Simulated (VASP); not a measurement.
All values below come from PBEsol GGA, VASP's PBE PAW potentials (set 64) (plane waves; VASP).

VASP ran on this input.

### INCAR
```
ALGO=Normal
EDIFF=1E-6
EDIFFG=-0.02
ENCUT=500
GGA=PS
IBRION=2
ISIF=3
ISMEAR=0
LASPH=T
LCHARG=F
LMAXMIX=4
LREAL=F
LWAVE=F
NELM=100
NSW=40
PREC=Accurate
SIGMA=0.05
SYSTEM=MgSe
```

**KPOINTS**
```
Automatic
0
gamma
  8 8 8
```

### POSCAR
```
MgSe
1
    0.0000000000     2.9679665626     2.9679665626
    2.9679665626     0.0000000000     2.9679665626
    2.9679665626     2.9679665626     0.0000000000
Mg Se
1 1
Direct
  0.0000000000   0.0000000000   0.0000000000
  0.2500000000   0.2500000000   0.2500000000
```

POTCAR, in this order: Mg Se (PBE.64 set). Program: vasp_std.

What VASP printed:

**OSZICAR**
```
       N       E                     dE             d eps       ncg     rms          rms(c)
DAV:   1     0.254993780275E+02    0.25499E+02   -0.35227E+03   464   0.763E+02
DAV:   2    -0.698581662217E+01   -0.32485E+02   -0.31367E+02   600   0.985E+01
DAV:   3    -0.836281287619E+01   -0.13770E+01   -0.13770E+01   576   0.284E+01
DAV:   4    -0.836791132365E+01   -0.50984E-02   -0.50984E-02   744   0.208E+00
DAV:   5    -0.836791439452E+01   -0.30709E-05   -0.30709E-05   552   0.476E-02    0.293E+00
DAV:   6    -0.804714475005E+01    0.32077E+00   -0.75695E-01   496   0.387E+00    0.177E+00
DAV:   7    -0.800461034176E+01    0.42534E-01   -0.25227E-01   544   0.236E+00    0.936E-01
DAV:   8    -0.800581561639E+01   -0.12053E-02   -0.84280E-03   496   0.657E-01    0.258E-01
DAV:   9    -0.800571926640E+01    0.96350E-04   -0.22684E-04   672   0.987E-02    0.158E-01
DAV:  10    -0.800578997052E+01   -0.70704E-04   -0.36754E-04   496   0.103E-01    0.265E-02
DAV:  11    -0.800578550738E+01    0.44631E-05   -0.37649E-05   552   0.291E-02    0.176E-02
DAV:  12    -0.800578608445E+01   -0.57708E-06   -0.19685E-06   560   0.877E-03
   1 F= -.80057861E+01 E0= -.80057861E+01  d E =-.800579E+01
```

**OUTCAR**
```
------------------------ aborting loop because EDIFF is reached ----------------------------------------
  FORCE on cell =-STRESS in cart. coord.  units (eV):
  Direction    XX          YY          ZZ          XY          YZ          ZX
  --------------------------------------------------------------------------------------
  Total        0.0088791      0.0088791      0.0088791      0.0000000      0.0000000      0.0000000
  in kB        0.2720640      0.2720640      0.2720640      0.0000000      0.0000000      0.0000000
  external PRESSURE =       0.2720640 kB  Pullay stress =       0.0000000 kB
  volume of cell :       52.29
      direct lattice vectors                 reciprocal lattice vectors
     0.000000000  2.967966563  2.967966563    -0.168465510  0.168465510  0.168465510
     2.967966563  0.000000000  2.967966563     0.168465510 -0.168465510  0.168465510
     2.967966563  2.967966563  0.000000000     0.168465510  0.168465510 -0.168465510
 POSITION                                       TOTAL-FORCE (eV/Angst)
 -----------------------------------------------------------------------------------
      0.00000      0.00000      0.00000         0.000000      0.000000     -0.000000
      1.48398      1.48398      1.48398        -0.000000     -0.000000      0.000000
 -----------------------------------------------------------------------------------
    total drift:                               -0.000000     -0.000000     -0.000000
  FREE ENERGIE OF THE ION-ELECTRON SYSTEM (eV)
  ---------------------------------------------------
  free  energy   TOTEN  =        -8.0057860845 eV

  energy  without entropy=       -8.0057860844  energy(sigma->0) =       -8.00578608

 reached required accuracy - stopping structural energy minimisation
```
(Selected blocks of OUTCAR.)

**OUTCAR**
```
 val. band max:        0.6126706388   @ k =   0.0000   0.0000   0.0000

 cond. band min:       3.1372048085   @ k =   0.0000   0.0000   0.0000


 Fermi energy:         0.8196425392

 k-point     1 :       0.0000    0.0000    0.0000
  band No.  band energies     occupation
      1     -11.0290      2.00000
      2       0.6127      2.00000
      3       0.6127      2.00000
      4       0.6127      2.00000
      5       3.1372      0.00000
      6       7.6834      0.00000
      7       7.6834      0.00000
      8       7.6834      0.00000

 k-point     2 :       0.1250    0.0000    0.0000
  band No.  band energies     occupation
      1     -10.9549      2.00000
      2      -0.1835      2.00000
      3       0.5515      2.00000
      4       0.5515      2.00000
      5       3.8950      0.00000
      6       7.5114      0.00000
      7       7.8593      0.00000
      8       7.8593      0.00000

 k-point     3 :       0.2500    0.0000    0.0000
  band No.  band energies     occupation
      1     -10.7644      2.00000
      2      -1.4021      2.00000
      3       0.4145      2.00000
      4       0.4145      2.00000
      5       4.7039      0.00000
      6       7.7089      0.00000
      7       7.9351      0.00000
      8       7.9351      0.00000

 k-point     4 :       0.3750    0.0000    0.0000
  band No.  band energies     occupation
      1     -10.5545      2.00000
      2      -2.3136      2.00000
      3       0.2903      2.00000
      4       0.2903      2.00000
      5       4.8044      0.00000
      6       7.6308      0.00000
      7       7.6308      0.00000
      8       8.4177      0.00000

 k-point     5 :       0.5000    0.0000    0.0000
  band No.  band energies     occupation
      1     -10.4605      2.00000
      2      -2.6512      2.00000
      3       0.2421      2.00000
      4       0.2421      2.00000
      5       4.7594      0.00000
      6       7.4760      0.00000
      7       7.4760      0.00000
...
```

The structure was generated: MgSe was put into the zinc blende type (F-43m), which need not be its known phase. It was relaxed first.
